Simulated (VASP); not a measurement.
Calculation: PBE GGA with D4 dispersion, VASP's PBE PAW potentials (set 64) (plane waves; VASP).

A VASP calculation is set up with these files.

File POSCAR:
```
AlN
4.3673330
  0.0000000000   0.4999999858   0.4999999858
  0.4999999858   0.0000000000   0.4999999858
  0.4999999858   0.4999999858   0.0000000000
Al N
1 1
Cartesian
  0.0000000000   0.0000000000   0.0000000000
  0.2499999929   0.2499999929   0.2499999929
```

File KPOINTS:
```
k-points along high-symmetry lines
15
Line-mode
Reciprocal
  0.000000   0.000000   0.000000 ! GAMMA
 -0.500000  -0.500000   0.000000 ! X

 -0.500000  -0.500000   0.000000 ! X
 -0.375000  -0.375000   0.250000 ! U

 -0.375000  -0.000000   0.375000 ! K
  0.000000   0.000000   0.000000 ! GAMMA

  0.000000   0.000000   0.000000 ! GAMMA
 -0.000000  -0.000000   0.500000 ! L

 -0.000000  -0.000000   0.500000 ! L
 -0.500000  -0.250000   0.250000 ! W

 -0.500000  -0.250000   0.250000 ! W
 -0.500000  -0.500000   0.000000 ! X
```

**INCAR**
```
SYSTEM=AlN
PREC=Accurate; ENCUT=520; LREAL=F
LASPH=T; ICHARG=11
EDIFF=1E-7; NELM=100; ALGO=Normal
ISMEAR=0; SIGMA=0.05
GGA=PE; IVDW=13
LWAVE=F; LCHARG=F; LORBIT=11
```

POTCAR, in this order: Al N (PBE.64 set). Program: vasp_std. Read from the step before: CHGCAR.

What VASP printed:

**OSZICAR**
```
       N       E                     dE             d eps       ncg     rms          rms(c)
DAV:   1     0.111925334111E+02    0.11193E+02   -0.39678E+03  1488   0.822E+02
DAV:   2    -0.134113900254E+02   -0.24604E+02   -0.23311E+02  2048   0.127E+02
DAV:   3    -0.138195994143E+02   -0.40821E+00   -0.40821E+00  1616   0.219E+01
DAV:   4    -0.138212995841E+02   -0.17002E-02   -0.17002E-02  2200   0.131E+00
DAV:   5    -0.138213042105E+02   -0.46265E-05   -0.46265E-05  1624   0.487E-02
DAV:   6    -0.138213042595E+02   -0.49012E-07   -0.49012E-07  2200   0.413E-03
   1 F= -.14437181E+02 E0= -.14437181E+02  d E =-.951719E-16
```

**OUTCAR**
```
 val. band max:        5.9740089198   @ k =  -0.0268   0.0000   0.0268

 cond. band min:       9.2923084324   @ k =  -0.5000  -0.5000   0.0000



 k-point     1 :       0.0000    0.0000    0.0000
  band No.  band energies     occupation
      1      -9.0092      2.00000
      2       5.9740      2.00000
      3       5.9740      2.00000
      4       5.9740      2.00000
      5      10.1741      0.00000
      6      18.5391      0.00000
      7      18.5391      0.00000
      8      18.5391      0.00000

 k-point     2 :      -0.0357   -0.0357    0.0000
  band No.  band energies     occupation
      1      -8.9841      2.00000
      2       5.8518      2.00000
      3       5.9464      2.00000
      4       5.9464      2.00000
      5      10.3080      0.00000
      6      18.4505      0.00000
      7      18.5763      0.00000
      8      18.5763      0.00000

 k-point     3 :      -0.0714   -0.0714    0.0000
  band No.  band energies     occupation
      1      -8.9091      2.00000
      2       5.5284      2.00000
      3       5.8660      2.00000
      4       5.8660      2.00000
      5      10.6604      0.00000
      6      18.2033      0.00000
      7      18.6854      0.00000
      8      18.6854      0.00000

 k-point     4 :      -0.1071   -0.1071    0.0000
  band No.  band energies     occupation
      1      -8.7858      2.00000
      2       5.0860      2.00000
      3       5.7398      2.00000
      4       5.7398      2.00000
      5      11.1287      0.00000
      6      17.8429      0.00000
      7      18.8597      0.00000
      8      18.8597      0.00000

 k-point     5 :      -0.1429   -0.1429    0.0000
  band No.  band energies     occupation
      1      -8.6168      2.00000
      2       4.5894      2.00000
      3       5.5780      2.00000
      4       5.5780      2.00000
      5      11.6057      0.00000
      6      17.4244      0.00000
      7      19.0894      0.00000
      8      19.0910      0.00000
...
```

The density is held fixed in this step, so its total energy and stress have no physical meaning. The valence band maximum lies at Γ (5.9740 eV, k-point 1); the k-point printed beside it in the summary line is off.

The compound is AlN in the zinc blende structure, a metastable form; wurtzite is the usual one. It was relaxed first.
